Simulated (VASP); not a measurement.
A 70-atom supercell of SiC (4h) holds Si vacancy with a neighbouring C vacancy in charge state +1. It is relaxed twice, with the total moment held at 1 and at 3 μB. The numbers are results of PBE GGA, VASP's PBE PAW potentials (set 64) (plane waves; VASP), not measurements. Settings: PREC = Normal, LREAL = Auto, ISYM = 0, NELECT = 279.0, EDIFF = 1E-5, 400 eV cut-off, 1×1×1 Γ-centred mesh, Gaussian smearing of 0.050 eV, potentials Si C.

The cell is charged, with a uniform compensating background. The supercell is sampled at Γ alone, which is coarse: total energies, pressure and levels can be off, energies of defects by several tenths of an eV.

Task: Which spin state lies lower, and by how much?

Result: The state with 1 μB lies lower, by 0.55 eV.

The cell is a supercell with a defect, built from SiC (4h).
